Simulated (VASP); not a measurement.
# CuSnO (P1) in VASP: single point with PBE+U

Aim: the single point of CuSnO with PBE+U.

Program: VASP 6.6.1. These are calculated values, not measurements. Logs are shortened: lines on timing, memory, paths and dates and some standing lists are left out, and cuts for length are marked.

**1. The structure**

The typed cell holds 6 atoms: a = 3.971 Å, b = 4.050 Å, c = 6.697 Å, α = 88.46°, β = 90.02°, γ = 60.74°.

The cell was built by a generator and needn't be a form met in nature.

**2. Single point, PBE+U, collinear spin, zero start**

Contents of INCAR:

```
PREC = Accurate
ENCUT = 520
EDIFF = 1E-7
ISMEAR = 0
SIGMA = 0.0669
LREAL = F
LASPH = T
NELM = 150
ALGO = Normal
ISIF = 2
LWAVE = F
LCHARG = F
ISPIN = 2
MAGMOM = 0 0 0 0 0 0
LORBIT = 11
LMAXMIX = 4
LDAU = T
LDAUTYPE = 2
LDAUL = 2 -1 -1
LDAUU = 2.97 0 0
LDAUJ = 0 0 0
LDAUPRINT = 1
GGA = PE
NBANDS = 44
```

Contents of KPOINTS:

```
Automatic mesh
0
Gamma
  5 5 3
  0 0.5 0
```

Contents of POSCAR:

```
CuSnO
1.0
    1.9884970000      3.4371170000     -0.0007980000
   -2.0666410000      3.4822340000      0.0538720000
   -0.0913280000      0.0511900000      6.6958990000
Cu O Sn
2 2 2
Direct
    0.3094770000      0.3405770000      0.7104650000
    0.6723830000      0.6978180000      0.1748900000
    0.1238140000      0.9489220000      0.9762660000
    0.0003450000      0.0087310000      0.5047650000
    0.3365040000      0.3567870000      0.2906600000
    0.6929160000      0.6855790000      0.8181780000
```

Potentials or basis: VASP PAW PBE potentials, release 64 (Cu, O, Sn_d).

Command:

```console
cat potpaw_PBE.64/Cu/POTCAR potpaw_PBE.64/O/POTCAR potpaw_PBE.64/Sn_d/POTCAR > POTCAR
mpirun -np 1 vasp_std > vasp.out
```

OUTCAR:

```text
PREC = Accurate
   ENCUT = 520
   EDIFF = 1E-7
   ISMEAR = 0
   LREAL = F
   LASPH = T
   NELM = 150
   ISIF = 2
   ISPIN = 2
   LORBIT = 11
   GGA = PE

 ion  position               nearest neighbor table
   1  0.309  0.341  0.710-   6 2.28   6 2.41   6 2.63   5 2.81
   2  0.672  0.698  0.175-   3 2.30   6 2.39   5 2.42   5 2.46   5 2.48
   3  0.124  0.949  0.976-   6 2.25   2 2.30   6 2.65   6 2.79
   4  0.000  0.009  0.505-   5 2.69   5 2.75   5 2.75
   5  0.337  0.357  0.291-   2 2.42   2 2.46   2 2.48   4 2.69   4 2.75   4 2.75   1 2.81
   6  0.693  0.686  0.818-   3 2.25   1 2.28   2 2.39   1 2.41   1 2.63   3 2.65   3 2.79

  LATTYP: Found a triclinic cell.
 ALAT       =     4.0557574572
 B/A-ratio  =     0.9790725479
 C/A-ratio  =     1.6511631978
 COS(alpha) =     0.0004137642
 COS(beta)  =     0.0271986326
 COS(gamma) =     0.4910671005

  Lattice vectors:

 A1 = (  -4.0551380000,   0.0451170000,   0.0546700000)
 A2 = (  -1.9884970000,  -3.4371170000,   0.0007980000)
 A3 = (  -0.0913280000,   0.0511900000,   6.6958990000)

Analysis of symmetry for initial positions (statically):
=====================================================================
 Subroutine PRICEL returns:
 Original cell was already a primitive cell.

 Routine SETGRP: Setting up the symmetry group for a
 triclinic supercell.

 Subroutine GETGRP returns: Found  1 space group operations
 (whereof  1 operations were pure point group operations)
 out of a pool of  2 trial point group operations.

The static configuration has the point symmetry C_1 .

Analysis of symmetry for dynamics (positions and initial velocities):
=====================================================================
 Subroutine PRICEL returns:
 Original cell was already a primitive cell.

 Routine SETGRP: Setting up the symmetry group for a
 triclinic supercell.

 Subroutine GETGRP returns: Found  1 space group operations
 (whereof  1 operations were pure point group operations)
 out of a pool of  2 trial point group operations.

The dynamic configuration has the point symmetry C_1 .

Analysis of structural, dynamic, and magnetic symmetry:
=====================================================================
 Subroutine PRICEL returns:
 Original cell was already a primitive cell.

 Routine SETGRP: Setting up the symmetry group for a
 triclinic supercell.

 Subroutine GETGRP returns: Found  1 space group operations
 (whereof  1 operations were pure point group operations)
 out of a pool of  2 trial point group operations.

The overall configuration has the point symmetry C_1 .

 Subroutine INISYM returns: Found  1 space group operations
 (whereof  1 operations are pure point group operations),
 and found     1 'primitive' translations

----------------------------------------------------------------------------------------

                                     Primitive cell

  volume of cell :      93.9055

  direct lattice vectors                    reciprocal lattice vectors
     1.988497000  3.437117000 -0.000798000     0.248270142  0.147308739  0.002260082
    -2.066641000  3.482234000  0.053872000    -0.245082892  0.141788325 -0.004426751
    -0.091328000  0.051190000  6.695899000     0.002001408 -0.001123205  0.149381029

  length of vectors
     3.970880787  4.049674165  6.696717452     0.288691940  0.283176886  0.149398658

  position of ions in fractional coordinates (direct lattice)
     0.309477000  0.340577000  0.710465000
     0.672383000  0.697818000  0.174890000
     0.123814000  0.948922000  0.976266000
     0.000345000  0.008731000  0.504765000
     0.336504000  0.356787000  0.290660000
     0.692916000  0.685579000  0.818178000

  ion indices of the primitive-cell ions
   primitive index   ion index
                 1           1
                 2           2
                 3           3
[... 102 lines left out ...]
   U (eV)           for each species LDAUU =   3.0  0.0  0.0
   J (eV)           for each species LDAUJ =   0.0  0.0  0.0
   GGA     = PE    functional components
   LHFCALC =     F    Hartree Fock is set to
   AEXX    =    0.0000 exact exchange contribution
   IVDW    =     0    specifies the selected vdW correction
   LEPSILON=     F    determine dielectric tensor
   LRPA    =     F    only Hartree local field effects (RPA)
 spin polarized calculation
 Gauss-broadening in eV      SIGMA  =   0.07
  energy-cutoff  :      520.00
  volume of cell :       93.91
 maximum number of plane-waves:      2543
 NGX is ok and might be reduce to    30
   NGX = 15   NGY = 15   NGZ = 25

 number of electron      62.0000017 magnetization      -0.0002106

atom =   1  type =  1  l = 2

 onsite density matrix

spin component  1

  0.9371  0.0004 -0.0014  0.0053  0.0056
  0.0004  0.9518  0.0021 -0.0047  0.0047
 -0.0014  0.0021  0.9320  0.0024  0.0020
  0.0053 -0.0047  0.0024  0.9408 -0.0017
  0.0056  0.0047  0.0020 -0.0017  0.9301

spin component  2

  0.9371  0.0004 -0.0014  0.0053  0.0056
  0.0004  0.9518  0.0021 -0.0047  0.0047
 -0.0014  0.0021  0.9320  0.0024  0.0020
  0.0053 -0.0047  0.0024  0.9408 -0.0017
  0.0056  0.0047  0.0020 -0.0017  0.9301

 occupancies and eigenvectors

  o =  0.9245  v = -0.4877 -0.0426 -0.3624  0.2797  0.7421  0.0000  0.0000  0.0000  0.0000  0.0000      0.0000  0.0000  0.0000  0.0000  0.0000  0.0000  0.0000  0.0000  0.0000  0.0000
  o =  0.9245  v =  0.0000  0.0000  0.0000  0.0000  0.0000 -0.4877 -0.0426 -0.3624  0.2797  0.7421      0.0000  0.0000  0.0000  0.0000  0.0000  0.0000  0.0000  0.0000  0.0000  0.0000
  o =  0.9318  v =  0.0000  0.0000  0.0000  0.0000  0.0000 -0.0050 -0.2546  0.8065 -0.2514  0.4707      0.0000  0.0000  0.0000  0.0000  0.0000  0.0000  0.0000  0.0000  0.0000  0.0000
  o =  0.9318  v = -0.0050 -0.2546  0.8065 -0.2514  0.4707  0.0000  0.0000  0.0000  0.0000  0.0000      0.0000  0.0000  0.0000  0.0000  0.0000  0.0000  0.0000  0.0000  0.0000  0.0000
  o =  0.9364  v =  0.0000  0.0000  0.0000  0.0000  0.0000 -0.5661  0.2274  0.4454  0.5539 -0.3503      0.0000  0.0000  0.0000  0.0000  0.0000  0.0000  0.0000  0.0000  0.0000  0.0000
  o =  0.9364  v = -0.5661  0.2274  0.4453  0.5539 -0.3503  0.0000  0.0000  0.0000  0.0000  0.0000      0.0000  0.0000  0.0000  0.0000  0.0000  0.0000  0.0000  0.0000  0.0000  0.0000
  o =  0.9445  v =  0.0000  0.0000  0.0000  0.0000  0.0000 -0.6642 -0.1907 -0.1219 -0.6647 -0.2564      0.0000  0.0000  0.0000  0.0000  0.0000  0.0000  0.0000  0.0000  0.0000  0.0000
  o =  0.9445  v = -0.6642 -0.1907 -0.1219 -0.6647 -0.2564  0.0000  0.0000  0.0000  0.0000  0.0000      0.0000  0.0000  0.0000  0.0000  0.0000  0.0000  0.0000  0.0000  0.0000  0.0000
  o =  0.9547  v =  0.0217 -0.9194 -0.0711  0.3316 -0.1982  0.0000  0.0000  0.0000  0.0000  0.0000      0.0000  0.0000  0.0000  0.0000  0.0000  0.0000  0.0000  0.0000  0.0000  0.0000
  o =  0.9547  v =  0.0000  0.0000  0.0000  0.0000  0.0000  0.0217 -0.9194 -0.0711  0.3316 -0.1982      0.0000  0.0000  0.0000  0.0000  0.0000  0.0000  0.0000  0.0000  0.0000  0.0000

atom =   2  type =  1  l = 2

 onsite density matrix

spin component  1

  0.9335 -0.0019  0.0013 -0.0080 -0.0033
 -0.0019  0.9423  0.0026 -0.0010 -0.0062
  0.0013  0.0026  0.9270  0.0060  0.0001
 -0.0080 -0.0010  0.0060  0.9381 -0.0017
 -0.0033 -0.0062  0.0001 -0.0017  0.9358

spin component  2

  0.9335 -0.0019  0.0013 -0.0080 -0.0033
 -0.0019  0.9423  0.0026 -0.0010 -0.0062
  0.0013  0.0026  0.9270  0.0060  0.0001
 -0.0080 -0.0010  0.0060  0.9381 -0.0017
 -0.0033 -0.0062  0.0001 -0.0017  0.9358

 occupancies and eigenvectors

  o =  0.9208  v =  0.0000  0.0000  0.0000  0.0000  0.0000  0.4686  0.2159 -0.6624  0.4822  0.2501      0.0000  0.0000  0.0000  0.0000  0.0000  0.0000  0.0000  0.0000  0.0000  0.0000
  o =  0.9208  v =  0.4686  0.2159 -0.6624  0.4821  0.2501  0.0000  0.0000  0.0000  0.0000  0.0000      0.0000  0.0000  0.0000  0.0000  0.0000  0.0000  0.0000  0.0000  0.0000  0.0000
  o =  0.9297  v =  0.5091  0.1796  0.6837  0.1167  0.4770  0.0000  0.0000  0.0000  0.0000  0.0000      0.0000  0.0000  0.0000  0.0000  0.0000  0.0000  0.0000  0.0000  0.0000  0.0000
  o =  0.9297  v =  0.0000  0.0000  0.0000  0.0000  0.0000  0.5091  0.1795  0.6837  0.1167  0.4770      0.0000  0.0000  0.0000  0.0000  0.0000  0.0000  0.0000  0.0000  0.0000  0.0000
  o =  0.9348  v =  0.0000  0.0000  0.0000  0.0000  0.0000  0.4685 -0.4455  0.1756  0.3302 -0.6649      0.0000  0.0000  0.0000  0.0000  0.0000  0.0000  0.0000  0.0000  0.0000  0.0000
  o =  0.9348  v =  0.4685 -0.4455  0.1756  0.3302 -0.6649  0.0000  0.0000  0.0000  0.0000  0.0000      0.0000  0.0000  0.0000  0.0000  0.0000  0.0000  0.0000  0.0000  0.0000  0.0000
  o =  0.9450  v = -0.5296 -0.2538  0.1778  0.7583  0.2204  0.0000  0.0000  0.0000  0.0000  0.0000      0.0000  0.0000  0.0000  0.0000  0.0000  0.0000  0.0000  0.0000  0.0000  0.0000
  o =  0.9450  v =  0.0000  0.0000  0.0000  0.0000  0.0000 -0.5296 -0.2538  0.1778  0.7582  0.2204      0.0000  0.0000  0.0000  0.0000  0.0000  0.0000  0.0000  0.0000  0.0000  0.0000
  o =  0.9465  v =  0.0000  0.0000  0.0000  0.0000  0.0000  0.1458 -0.8113 -0.1770 -0.2644  0.4683      0.0000  0.0000  0.0000  0.0000  0.0000  0.0000  0.0000  0.0000  0.0000  0.0000
  o =  0.9465  v =  0.1458 -0.8113 -0.1770 -0.2644  0.4683  0.0000  0.0000  0.0000  0.0000  0.0000      0.0000  0.0000  0.0000  0.0000  0.0000  0.0000  0.0000  0.0000  0.0000  0.0000

 number of electron      62.0000017 magnetization       0.0000056

 Free energy of the ion-electron system (eV)
  ---------------------------------------------------
  ext. energy  EPLUGINS =         0.00000000
  ---------------------------------------------------
  free energy    TOTEN  =       -21.50277569 eV

  energy without entropy =      -21.49477096  energy(sigma->0) =      -21.49877332

 E-fermi :   6.7399     XC(G=0): -10.9971

 val. band max:        6.6967926707   @ k =  -0.4000   0.1000   0.3333
 cond. band min:       6.7521656998   @ k =  -0.4000   0.5000   0.3333
 fundamental gap:      0.0553730292
 Fermi energy:         6.7398829353

 spin component 1

 k-point     1 :      -0.0000    0.1000    0.0000
  band No.  band energies     occupation
      1     -14.9647      1.00000
      2     -14.9214      1.00000
      3     -14.8900      1.00000
      4     -14.8869      1.00000
      5     -14.8657      1.00000
      6     -14.8517      1.00000
[... 2201 lines left out ...]
     42      18.8718      0.00000
     43      19.2010      0.00000

 [... further k-points ...]

 [bands above 43 left out]

------------------------ aborting loop because EDIFF is reached ----------------------------------------

  FORCE on cell =-STRESS in cart. coord.  units (eV):
  Direction    XX          YY          ZZ          XY          YZ          ZX
  --------------------------------------------------------------------------------------
  -------------------------------------------------------------------------------------
  Total        6.4026477      0.9659789      5.9887923      0.4944053     -1.0409873     -1.0870109
  in kB      109.2393733     16.4811395    102.1783410      8.4353429    -17.7609018    -18.5461380
  external PRESSURE =      75.9662846 kB  Pullay stress =       0.0000000 kB

 VOLUME and BASIS-vectors are now :
 -----------------------------------------------------------------------------
  energy-cutoff  :      520.00
  volume of cell :       93.91
      direct lattice vectors                 reciprocal lattice vectors
     1.988497000  3.437117000 -0.000798000     0.248270142  0.147308739  0.002260082
    -2.066641000  3.482234000  0.053872000    -0.245082892  0.141788325 -0.004426751
    -0.091328000  0.051190000  6.695899000     0.002001408 -0.001123205  0.149381029

 POSITION                                       TOTAL-FORCE (eV/Angst)
 -----------------------------------------------------------------------------------
     -0.15334      2.28605      4.77530         1.088278      1.188240     -1.961031
     -0.12108      4.74998      1.20810        -0.595207     -0.123739      0.486135
     -1.80404      3.77991      6.58800         0.527650      0.180814      0.145233
     -0.06346      0.05743      3.38033         0.306545      0.092811     -0.197901
     -0.09476      2.41390      1.96518        -0.001259     -0.066875      1.801828
     -0.11371      4.81086      5.51482        -1.326007     -1.271252     -0.274264
 -----------------------------------------------------------------------------------
    total drift:                               -0.000383     -0.001002     -0.000376

  FREE ENERGIE OF THE ION-ELECTRON SYSTEM (eV)
  ---------------------------------------------------
  free  energy   TOTEN  =       -21.5027756857 eV

  energy  without entropy=      -21.4947709641  energy(sigma->0) =      -21.49877332

 total charge

# of ion       s       p       d       tot
------------------------------------------
    1        0.464   0.262   9.362  10.088
    2        0.541   0.304   9.332  10.177
    3        1.608   3.231   0.000   4.839
    4        1.604   3.168   0.000   4.772
    5        1.294   0.870  10.022  12.186
    6        1.286   0.981  10.069  12.336
--------------------------------------------------
tot          6.796   8.817  38.785  54.398

 magnetization (x)

# of ion       s       p       d       tot
------------------------------------------
    1        0.000   0.000  -0.000   0.000
    2        0.000  -0.000   0.000   0.000
    3        0.000   0.000   0.000   0.000
    4        0.000   0.000   0.000   0.000
    5        0.000  -0.000   0.000   0.000
    6       -0.000   0.000   0.000   0.000
--------------------------------------------------
tot          0.000   0.000   0.000   0.000
```

It took 4 min on 1 thread of AMD EPYC 9R45 (Zen 5), shared host; peak memory 0.36 GiB.

Results:

| Quantity | Value |
| --- | --- |
| Free energy | -21.5028 eV |
| Pressure | 7.6 GPa |
| Largest force | 2.538 eV/Å |
| Band gap on the k mesh | none (metal or under the smearing width) |
| Net moment | 0.00 μB per cell |
| Valence electrons inside the program's atomic spheres | Cu 10.09, 10.18; O 4.84, 4.77; Sn 12.19, 12.34 |

Forces in eV/Å, atoms in the order of the input:
```
Cu   1.088  1.188 -1.961
Cu  -0.595 -0.124  0.486
O    0.528  0.181  0.145
O    0.307  0.093 -0.198
Sn  -0.001 -0.067  1.802
Sn  -1.326 -1.271 -0.274
```

Stress tensor (GPa, compression positive):
```
10.92  0.84 -1.85
 0.84  1.65 -1.78
-1.85 -1.78 10.22
```

Eigenvalues of the final occupation matrices:
| site | spin | trace | eigenvalues |
| --- | --- | --- | --- |
| site 1 d | 1 | 4.69 | 0.92 0.93 0.94 0.94 0.95 |
| site 1 d | 2 | 4.69 | 0.92 0.93 0.94 0.94 0.95 |
| site 2 d | 1 | 4.68 | 0.92 0.93 0.93 0.94 0.95 |
| site 2 d | 2 | 4.68 | 0.92 0.93 0.93 0.94 0.95 |

Caveat: the k mesh is coarse (spacing up to 0.36 Å⁻¹), so the values aren't converged; forces of over 1 eV/Å show positions far from the minimum, so gaps and moduli don't describe the material at rest. The state reached can hang on the start; a lower one may exist.
